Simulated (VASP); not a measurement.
# KMgP3 (Pm-3m) in VASP: single point with r2SCAN

Aim: the single point of KMgP3 with r2SCAN.

Program: VASP 6.6.1. These are calculated values, not measurements. Logs are shortened: lines on timing, memory, paths and dates and some standing lists are left out, and cuts for length are marked.

### 1 Starting point

Symmetry: Pm-3m, No. 221, cubic system. The conventional cell has a = 4.334 Å, b = 4.334 Å, c = 4.334 Å, α = 90.00°, β = 90.00°, γ = 90.00°. Around K (site symmetry m-3m) lie 12 P at 3.06 Å. Mg (site symmetry m-3m) has 6 P at 2.17 Å as nearest neighbours. Around P (site symmetry 4/mmm) lie 2 Mg at 2.17 Å.

The cell was built by a generator and needn't be a form met in nature.

### 2 Single point, r2SCAN

The input, POSCAR:

```
KMgP3
1.0
    4.3340790000      0.0000000000      0.0000000000
    0.0000000000      4.3340790000      0.0000000000
    0.0000000000      0.0000000000      4.3340790000
K Mg P
1 1 3
Direct
    0.5000000000      0.5000000000      0.5000000000
    0.0000000000      0.0000000000      0.0000000000
    0.5000000000      0.0000000000      0.0000000000
    0.0000000000      0.5000000000      0.0000000000
    0.0000000000      0.0000000000      0.5000000000
```

The input, INCAR.step1:

```
PREC     = Accurate       # precision mode
ENCUT    = 520            # plane-wave cutoff, eV
ISMEAR   = -1             # smearing method
SIGMA    = 0.1            # smearing width, eV
LREAL    = False          # projectors in reciprocal space
LASPH    = True           # aspherical terms in the spheres
NELM     = 80             # most SCF steps
NBANDS   = 21             # bands
GGA      = PE             # functional
ALGO     = Normal         # electronic algorithm
EDIFF    = 1E-4           # SCF threshold, eV
LWAVE    = True           # write WAVECAR
LCHARG   = False          # write CHGCAR
```

The input, INCAR.step2:

```
PREC     = Accurate       # precision mode
ENCUT    = 520            # plane-wave cutoff, eV
EDIFF    = 1E-6           # SCF threshold, eV
ISMEAR   = -1             # smearing method
SIGMA    = 0.1            # smearing width, eV
LREAL    = False          # projectors in reciprocal space
LASPH    = True           # aspherical terms in the spheres
NELM     = 80             # most SCF steps
ALGO     = Normal         # electronic algorithm
ISIF     = 2              # what is computed and relaxed
LWAVE    = False          # write WAVECAR
LCHARG   = False          # write CHGCAR
METAGGA  = R2SCAN         # meta-GGA
LMIXTAU  = True         
NBANDS   = 21             # bands
ISTART   = 1
```

The input, KPOINTS:

```
Automatic mesh
0
Gamma
  8 8 8
```

Potentials or basis: VASP PAW PBE potentials, release 64 (K_sv, Mg, P).

Launch:

```
> cat potpaw_PBE.64/K_sv/POTCAR potpaw_PBE.64/Mg/POTCAR potpaw_PBE.64/P/POTCAR > POTCAR
> cp INCAR.step1 INCAR
> mpirun -np 1 vasp_std > vasp.out
> cp INCAR.step2 INCAR
> mpirun -np 1 vasp_std > vasp.out
```

OUTCAR:

```text
PREC = Accurate
   ENCUT = 520
   EDIFF = 1E-6
   ISMEAR = -1
   LREAL = False
   LASPH = True
   NELM = 80
   ISIF = 2
   METAGGA = R2SCAN
   ISTART = 1

 ion  position               nearest neighbor table
   1  0.500  0.500  0.500-   3 3.06   4 3.06   5 3.06   3 3.06   4 3.06   3 3.06   5 3.06   3 3.06
                             4 3.06   5 3.06   4 3.06   5 3.06
   2  0.000  0.000  0.000-   3 2.17   4 2.17   5 2.17   5 2.17   4 2.17   3 2.17
   3  0.500  0.000  0.000-   2 2.17   2 2.17   1 3.06   1 3.06   1 3.06   1 3.06
   4  0.000  0.500  0.000-   2 2.17   2 2.17   1 3.06   1 3.06   1 3.06   1 3.06
   5  0.000  0.000  0.500-   2 2.17   2 2.17   1 3.06   1 3.06   1 3.06   1 3.06

  LATTYP: Found a simple cubic cell.
 ALAT       =     4.3340790000

  Lattice vectors:

 A1 = (   4.3340790000,   0.0000000000,   0.0000000000)
 A2 = (   0.0000000000,   4.3340790000,   0.0000000000)
 A3 = (   0.0000000000,   0.0000000000,   4.3340790000)

Analysis of symmetry for initial positions (statically):
=====================================================================
 Subroutine PRICEL returns:
 Original cell was already a primitive cell.

 Routine SETGRP: Setting up the symmetry group for a
 simple cubic supercell.

 Subroutine GETGRP returns: Found 48 space group operations
 (whereof 48 operations were pure point group operations)
 out of a pool of 48 trial point group operations.

The static configuration has the point symmetry O_h .

Analysis of symmetry for dynamics (positions and initial velocities):
=====================================================================
 Subroutine PRICEL returns:
 Original cell was already a primitive cell.

 Routine SETGRP: Setting up the symmetry group for a
 simple cubic supercell.

 Subroutine GETGRP returns: Found 48 space group operations
 (whereof 48 operations were pure point group operations)
 out of a pool of 48 trial point group operations.

The dynamic configuration has the point symmetry O_h .

 Subroutine INISYM returns: Found 48 space group operations
 (whereof 48 operations are pure point group operations),
 and found     1 'primitive' translations

----------------------------------------------------------------------------------------

                                     Primitive cell

  volume of cell :      81.4124

  direct lattice vectors                    reciprocal lattice vectors
     4.334079000  0.000000000  0.000000000     0.230729528  0.000000000  0.000000000
     0.000000000  4.334079000  0.000000000     0.000000000  0.230729528  0.000000000
     0.000000000  0.000000000  4.334079000     0.000000000  0.000000000  0.230729528

  length of vectors
     4.334079000  4.334079000  4.334079000     0.230729528  0.230729528  0.230729528

  position of ions in fractional coordinates (direct lattice)
     0.500000000  0.500000000  0.500000000
     0.000000000  0.000000000  0.000000000
     0.500000000  0.000000000  0.000000000
     0.000000000  0.500000000  0.000000000
     0.000000000  0.000000000  0.500000000

  ion indices of the primitive-cell ions
   primitive index   ion index
                 1           1
                 2           2
                 3           3
                 4           4
                 5           5

----------------------------------------------------------------------------------------

 KPOINTS: Automatic mesh

Automatic generation of k-mesh.
 Grid dimensions read from file:
 generate k-points for:    8    8    8

 Generating k-lattice:

  Cartesian coordinates                     Fractional coordinates (reciprocal lattice)
     0.028841191  0.000000000  0.000000000     0.125000000  0.000000000  0.000000000
     0.000000000  0.028841191  0.000000000     0.000000000  0.125000000  0.000000000
     0.000000000  0.000000000  0.028841191     0.000000000  0.000000000  0.125000000

  Length of vectors
     0.028841191  0.028841191  0.028841191

  Shift w.r.t. Gamma in fractional coordinates (k-lattice)
     0.000000000  0.000000000  0.000000000

 Subroutine IBZKPT returns following result:
 ===========================================

 Found     35 irreducible k-points:

 Following reciprocal coordinates:
            Coordinates               Weight
  0.000000  0.000000  0.000000      1.000000
  0.125000  0.000000  0.000000      6.000000
  0.250000  0.000000  0.000000      6.000000
  0.375000  0.000000  0.000000      6.000000
  0.500000  0.000000  0.000000      3.000000
  0.125000  0.125000  0.000000     12.000000
[... 16 lines left out ...]
  0.375000  0.375000  0.125000     24.000000
  0.500000  0.375000  0.125000     24.000000
 [... further k-points ...]
   k-points           NKPTS =     35   k-points in BZ     NKDIM =     35   number of bands    NBANDS=     21
   number of dos      NEDOS =    301   number of ions     NIONS =      5
   total plane-waves  NPLWV =  32768
   dimension x,y,z NGX =    32 NGY =   32 NGZ =   32
   dimension x,y,z NGXF=    64 NGYF=   64 NGZF=   64
   ions per type =               1   1   3
   NGX,Y,Z   is equivalent  to a cutoff of  12.27, 12.27, 12.27 a.u.
   NGXF,Y,Z  is equivalent  to a cutoff of  24.55, 24.55, 24.55 a.u.
 SYSTEM =  unknown system
   PREC   = accura    normal or accurate (medium, high low for compatibility)
   ISTART =      1    job   : 0-new  1-cont  2-samecut
   ICHARG =      0    charge: 1-file 2-atom 10-const
   ISPIN  =      1    spin polarized calculation?
   LNONCOLLINEAR =      F non collinear calculations
   LSORBIT =      F    spin-orbit coupling
   LASPH  =      T    aspherical Exc in radial PAW
   ENCUT  =  520.0 eV  38.22 Ry    6.18 a.u.   8.06  8.06  8.06*2*pi/ulx,y,z
   NELM   =     80;   NELMIN=  2; NELMDL=  0     # of ELM steps
   EDIFF  = 0.1E-05   stopping-criterion for ELM
   LREAL  =      F    real-space projection
   EDIFFG = 0.1E-04   stopping-criterion for IOM
   NSW    =      0    number of steps for IOM
   IBRION =     -1    ionic relax: 0-MD 1-quasi-New 2-CG
   NFREE  =      0    steps in history (QN), initial steepest desc. (CG)
   ISIF   =      2    stress and relaxation
   ISYM   =      2    0-nonsym 1-usesym 2-fastsym
   POTIM  = 0.5000    time-step for ionic-motion
   TEBEG  =    0.0;   TEEND  =   0.0 temperature during run
   PSTRESS=    0.0 pullay stress
   NELECT =      26.0000    total number of electrons
   NUPDOWN=      -1.0000    fix difference up-down
   EMIN   =  10.00;   EMAX   =-10.00  energy-range for DOS
   EFERMI =   0.00;   METHOD = LEGACY
   ISMEAR =    -1;   SIGMA  =   0.10  broadening in eV -4-tet -1-fermi 0-gaus
   EFERMI_NEDOS =   21; number of points for ismear=-14 and -15
   IALGO  =     38    algorithm
   IMIX   =      4    mixing-type and parameters
     AMIX     =   0.40;   BMIX     =  1.00
     AMIX_MAG =   1.60;   BMIX_MAG =  1.00
  volume/ion in A,a.u.               =      16.28       109.88
  Fermi-wavevector in a.u.,A,eV,Ry     =   1.119015  2.114631 17.037132  1.252194
  Thomas-Fermi vector in A             =   2.255650
   LORBIT       =      0    0 simple, 1 ext, 2 COOP (PROOUT), +10 PAW based schemes
   METAGGA = R2SCAN    functional components
   LHFCALC =     F    Hartree Fock is set to
   AEXX    =    0.0000 exact exchange contribution
   IVDW    =     0    specifies the selected vdW correction
   LEPSILON=     F    determine dielectric tensor
   LRPA    =     F    only Hartree local field effects (RPA)
 non-spin polarized calculation
  energy-cutoff  :      520.00
  volume of cell :       81.41
 maximum number of plane-waves:      2272
   NGX = 17   NGY = 17   NGZ = 17

 number of electron      25.9999998 magnetization

 Free energy of the ion-electron system (eV)
  ---------------------------------------------------
  ext. energy  EPLUGINS =         0.00000000
  ---------------------------------------------------
  free energy    TOTEN  =       -31.91027533 eV

  energy without entropy =      -31.82324366  energy(sigma->0) =      -31.86675950

 E-fermi :   5.8833     XC(G=0): -11.0396

 val. band max:        5.8752740497   @ k =   0.2500   0.2500   0.0000
 cond. band min:       5.8886703297   @ k =   0.3750   0.1250   0.1250
 fundamental gap:      0.0133962800
 Fermi energy:         5.8833441684

 k-point     1 :       0.0000    0.0000    0.0000
  band No.  band energies     occupation
      1     -24.9324      2.00000
      2      -7.9184      2.00000
      3      -7.8346      2.00000
      4      -7.8346      2.00000
      5      -7.8346      2.00000
      6      -3.0830      2.00000
[... 13 lines left out ...]
     20       9.8995      0.00000
     21      10.5682      0.00000

 k-point     2 :       0.1250    0.0000    0.0000
  band No.  band energies     occupation
      1     -24.9312      2.00000
      2      -8.1908      2.00000
      3      -7.8288      2.00000
      4      -7.8288      2.00000
      5      -7.4832      2.00000
      6      -3.3625      2.00000
[... 13 lines left out ...]
     20      10.6928      0.00000
     21      10.8100      0.00000

 k-point     3 :       0.2500    0.0000    0.0000
  band No.  band energies     occupation
      1     -24.9282      2.00000
      2      -8.4268      2.00000
      3      -7.8146      2.00000
      4      -7.8146      2.00000
      5      -6.9997      2.00000
      6      -4.0241      2.00000
[... 13 lines left out ...]
     20      12.2816      0.00000
     21      12.2816      0.00000

 k-point     4 :       0.3750    0.0000    0.0000
  band No.  band energies     occupation
      1     -24.9253      2.00000
      2      -8.5791      2.00000
      3      -7.8003      2.00000
      4      -7.8003      2.00000
      5      -6.4192      2.00000
      6      -4.8041      2.00000
[... 13 lines left out ...]
     20      12.8732      0.00000
     21      14.1578      0.00000

 k-point     5 :       0.5000    0.0000    0.0000
  band No.  band energies     occupation
      1     -24.9241      2.00000
      2      -8.6321      2.00000
      3      -7.7944      2.00000
      4      -7.7944      2.00000
      5      -5.9377      2.00000
      6      -5.3656      2.00000
[... 13 lines left out ...]
     20      12.6470      0.00000
     21      14.7594      0.00000
[... 382 lines left out ...]
     20      13.1528      0.00000
     21      14.0470      0.00000

 k-point    22 :       0.5000    0.2500    0.1250
  band No.  band energies     occupation
      1     -24.9193      2.00000
      2      -8.3873      2.00000
      3      -8.0040      2.00000
      4      -7.8177      2.00000
      5      -5.7904      2.00000
      6      -4.9171      2.00000
[... 13 lines left out ...]
     20      13.5290      0.00000
     21      13.9130      0.00000

 k-point    23 :       0.3750    0.3750    0.1250
  band No.  band energies     occupation
      1     -24.9178      2.00000
      2      -8.2524      2.00000
      3      -8.1163      2.00000
      4      -7.8093      2.00000
      5      -5.8169      2.00000
      6      -4.4433      2.00000
[... 13 lines left out ...]
     20      13.7535      0.00000
     21      14.8771      0.00000

 k-point    24 :       0.5000    0.3750    0.1250
  band No.  band energies     occupation
      1     -24.9167      2.00000
      2      -8.2359      2.00000
      3      -8.1217      2.00000
      4      -7.8014      2.00000
      5      -5.6449      2.00000
      6      -4.6840      2.00000
[... 13 lines left out ...]
     20      13.9578      0.00000
     21      14.7664      0.00000

 [... further k-points ...]

------------------------ aborting loop because EDIFF is reached ----------------------------------------

  FORCE on cell =-STRESS in cart. coord.  units (eV):
  Direction    XX          YY          ZZ          XY          YZ          ZX
  --------------------------------------------------------------------------------------
  -------------------------------------------------------------------------------------
  Total       17.5068232     17.5068232     17.5068232     -0.0000000      0.0000000      0.0000000
  in kB      344.5303294    344.5303294    344.5303294     -0.0000000      0.0000000      0.0000000
  external PRESSURE =     344.5303294 kB  Pullay stress =       0.0000000 kB

 VOLUME and BASIS-vectors are now :
 -----------------------------------------------------------------------------
  energy-cutoff  :      520.00
  volume of cell :       81.41
      direct lattice vectors                 reciprocal lattice vectors
     4.334079000  0.000000000  0.000000000     0.230729528  0.000000000  0.000000000
     0.000000000  4.334079000  0.000000000     0.000000000  0.230729528  0.000000000
     0.000000000  0.000000000  4.334079000     0.000000000  0.000000000  0.230729528

 POSITION                                       TOTAL-FORCE (eV/Angst)
 -----------------------------------------------------------------------------------
      2.16704      2.16704      2.16704         0.000000      0.000000      0.000000
      0.00000      0.00000      0.00000         0.000000      0.000000      0.000000
      2.16704      0.00000      0.00000         0.000000      0.000000      0.000000
      0.00000      2.16704      0.00000         0.000000      0.000000      0.000000
      0.00000      0.00000      2.16704         0.000000      0.000000      0.000000
 -----------------------------------------------------------------------------------
    total drift:                                0.000000      0.000000     -0.000000

  FREE ENERGIE OF THE ION-ELECTRON SYSTEM (eV)
  ---------------------------------------------------
  free  energy   TOTEN  =       -31.9102753333 eV

  energy  without entropy=      -31.8232436577  energy(sigma->0) =      -31.86675950
```

It took 56 s on 1 thread of Intel Xeon 6975P-C (Granite Rapids), shared host; peak memory 0.22 GiB.

What came out:

| Property | Result |
| --- | --- |
| Free energy | -31.9103 eV |
| Pressure | 34.5 GPa |
| Band gap on the k mesh | none (metal or under the smearing width) |

Caveat: the pressure on the cell as given is tens of GPa; the PAW data sets were made with another functional, which shifts forces and pressure a little.
